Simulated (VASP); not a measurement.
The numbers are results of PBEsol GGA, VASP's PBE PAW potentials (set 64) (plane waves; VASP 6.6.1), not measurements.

Input for VASP

**POSCAR**
```
ZrO2
1
    0.0000000000     2.5342264547     2.5342264547
    2.5342264547     0.0000000000     2.5342264547
    2.5342264547     2.5342264547     0.0000000000
Zr O
1 2
Direct
  0.0000000000   0.0000000000   0.0000000000
  0.2500000000   0.2500000000   0.2500000000
  0.7500000000   0.7500000000   0.7500000000
```

**INCAR**
```
EDIFF = 1E-7   # SCF stop (eV)
LMAXMIX = 4
NFREE = 2
PREC = Accurate
IBRION = 6   # finite differences
ALGO = Normal   # blocked Davidson
ISIF = 3
LCHARG = .False.
NSW = 1   # most ionic steps
GGA = PS   # PBEsol
LWAVE = .False.
SIGMA = 0.05
NELM = 100   # most electronic steps
LREAL = .False.   # projection in real space or not
SYSTEM = ZrO2
LASPH = .True.   # aspherical one-centre terms
ENCUT = 650
ISMEAR = 0
POTIM = 0.015
```

KPOINTS:
```
K-points
0
gamma
  7 7 7
```

POTCAR, in this order: Zr_sv O (PBE.64 set). Program: vasp_std.

The resulting files:

**OUTCAR**
```


 TOTAL ELASTIC MODULI (kBar)
 Direction    XX          YY          ZZ          XY          YZ          ZX
 --------------------------------------------------------------------------------
 XX        5492.6803   1069.6462   1069.6462     -0.0000      0.0000     -0.0000
 YY        1069.6462   5492.6803   1069.6462     -0.0000     -0.0000     -0.0000
 ZZ        1069.6462   1069.6462   5492.6803      0.0000     -0.0000      0.0000
 XY          -0.0000     -0.0000      0.0000    679.0085      0.0000      0.0000
 YZ           0.0000     -0.0000     -0.0000      0.0000    679.0085     -0.0000
 ZX          -0.0000     -0.0000      0.0000      0.0000     -0.0000    679.0085
 --------------------------------------------------------------------------------
```
(Selected blocks of OUTCAR.)

The structure comes from a measured ZrO2 entry (Fm-3m) of the Crystallography Open Database, whose conditions weren't checked. It was relaxed first, with its cubic symmetry kept. Pure cubic ZrO2 is a high-temperature phase: at 0 K it is unstable against shifts of the oxygen atoms, so these are the moduli of a structure held by symmetry, not of the monoclinic ground state.
